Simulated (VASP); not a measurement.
```yaml
crystal:
  lattice:
    - [4.81641, 0.00000, 0.00000]
    - [0.00000, 3.40572, 0.00000]
    - [0.00000, 0.00000, 25.33142]
  atoms:
    - { symbol: B, position: [0.95148, 0.00000, 0.65294] }
    - { symbol: B, position: [0.51263, 0.50000, 0.60154] }
    - { symbol: B, position: [0.01207, 0.00000, 0.53309] }
    - { symbol: B, position: [0.51207, 0.50000, 0.46691] }
    - { symbol: B, position: [0.01263, 0.00000, 0.39846] }
    - { symbol: B, position: [0.45148, 0.50000, 0.34706] }
    - { symbol: As, position: [0.26758, 0.00000, 0.60099] }
    - { symbol: As, position: [0.74358, 0.50000, 0.67487] }
    - { symbol: As, position: [0.26266, 0.00000, 0.46575] }
    - { symbol: As, position: [0.76266, 0.50000, 0.53425] }
    - { symbol: As, position: [0.24358, 0.00000, 0.32513] }
    - { symbol: As, position: [0.76758, 0.50000, 0.39901] }
```

Level of theory: PBE GGA, VASP's PBE PAW potentials (set 64) (plane waves; VASP 6.6.1). Settings: PREC = Normal, 450 eV cut-off, 4×6×1 Γ-centred mesh, Gaussian smearing of 0.050 eV, potentials B As.

Q: Estimate the energy per atom (σ→0).

A: 
The energy per atom (σ→0) is -5.456 eV/atom.

The absolute energy has meaning only against runs of the same code, potentials and settings.

The cell is a thin slab with vacuum, built from BAs (zinc blende): (110) face.
